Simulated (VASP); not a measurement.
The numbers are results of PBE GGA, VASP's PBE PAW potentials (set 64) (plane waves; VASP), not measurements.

A VASP calculation is set up with these files.

### INCAR
```
ALGO = Normal   ! blocked Davidson
GGA = PE
SIGMA = 0.05
NELM = 100
LCHARG = .FALSE.
LWAVE = .FALSE.
PREC = Accurate
ENCUT = 520   ! plane-wave cut-off (eV)
EDIFF = 1E-7   ! SCF stop (eV)
LREAL = .FALSE.
LASPH = .TRUE.   ! aspherical one-centre terms
LMAXMIX = 4   ! l cut-off of mixed one-centre charges
ISIF = 2   ! forces and stress, cell fixed
ISMEAR = 0   ! Gaussian
SYSTEM = CdF2
```

**KPOINTS**
```
K-points
0
gamma
  7 7 7
```

**POSCAR**
```
CdF2
3.9224080
  0.0000000000   0.7071067350   0.7071067350
  0.7071067350   0.0000000000   0.7071067350
  0.7071067350   0.7071067350   0.0000000000
Cd F
1 2
Cartesian
  0.7071067350   0.0000000000   0.7071067350
  0.3535533675   0.3535533675   0.3535533675
  1.0606601026   1.0606601026   1.0606601026
```

POTCAR, in this order: Cd F (PBE.64 set). Program: vasp_std.

Output

### OSZICAR
```
       N       E                     dE             d eps       ncg     rms          rms(c)
DAV:   1     0.200606437549E+03    0.20061E+03   -0.15663E+04   712   0.153E+03
DAV:   2    -0.296511253454E+01   -0.20357E+03   -0.19890E+03   779   0.382E+02
DAV:   3    -0.126919593392E+02   -0.97268E+01   -0.97073E+01   769   0.902E+01
DAV:   4    -0.127416771620E+02   -0.49718E-01   -0.49710E-01   753   0.660E+00
DAV:   5    -0.127418696314E+02   -0.19247E-03   -0.19245E-03   761   0.367E-01    0.947E+00
DAV:   6    -0.108784857567E+02    0.18634E+01   -0.56662E+00   893   0.471E+01    0.668E+00
DAV:   7    -0.109197530383E+02   -0.41267E-01   -0.94198E-01   680   0.101E+01    0.383E+00
DAV:   8    -0.109077932391E+02    0.11960E-01   -0.19546E-01   747   0.425E+00    0.804E-01
DAV:   9    -0.108970007530E+02    0.10792E-01   -0.46774E-02   785   0.242E+00    0.113E-01
DAV:  10    -0.108975141926E+02   -0.51344E-03   -0.35698E-03   683   0.805E-01    0.134E-01
DAV:  11    -0.108976219602E+02   -0.10777E-03   -0.31890E-04   744   0.214E-01    0.592E-02
DAV:  12    -0.108976486417E+02   -0.26682E-04   -0.14975E-04   696   0.111E-01    0.153E-02
DAV:  13    -0.108976506147E+02   -0.19729E-05   -0.84987E-06   754   0.275E-02    0.865E-03
DAV:  14    -0.108976504529E+02    0.16175E-06   -0.26039E-06   703   0.241E-02    0.219E-03
DAV:  15    -0.108976505179E+02   -0.64947E-07   -0.13396E-07   577   0.514E-03
   1 F= -.10897651E+02 E0= -.10897651E+02  d E =-.247560E-17
```

**OUTCAR**
```
------------------------ aborting loop because EDIFF is reached ----------------------------------------
  FORCE on cell =-STRESS in cart. coord.  units (eV):
  Direction    XX          YY          ZZ          XY          YZ          ZX
  --------------------------------------------------------------------------------------
  Total       -0.7088370     -0.7088370     -0.7088370      0.0000000      0.0000000      0.0000000
  in kB      -26.6142199    -26.6142199    -26.6142199      0.0000000      0.0000000      0.0000000
  external PRESSURE =     -26.6142199 kB  Pullay stress =       0.0000000 kB
  volume of cell :       42.67
      direct lattice vectors                 reciprocal lattice vectors
     0.000000000  2.773561114  2.773561114    -0.180273655  0.180273655  0.180273655
     2.773561114  0.000000000  2.773561114     0.180273655 -0.180273655  0.180273655
     2.773561114  2.773561114  0.000000000     0.180273655  0.180273655 -0.180273655
 POSITION                                       TOTAL-FORCE (eV/Angst)
 -----------------------------------------------------------------------------------
      0.00000      0.00000      0.00000         0.000000     -0.000000      0.000000
      1.38678      1.38678      1.38678         0.000000     -0.000000     -0.000000
      4.16034      4.16034      4.16034         0.000000      0.000000      0.000000
 -----------------------------------------------------------------------------------
    total drift:                                0.000000     -0.000000      0.000000
  FREE ENERGIE OF THE ION-ELECTRON SYSTEM (eV)
  ---------------------------------------------------
  free  energy   TOTEN  =       -10.8976505179 eV

  energy  without entropy=      -10.8976505179  energy(sigma->0) =      -10.89765052
```
(Selected blocks of OUTCAR.)

The compound is CdF2 in the fluorite structure. This cell is one point of a volume scan, at 1.03 of the reference volume.
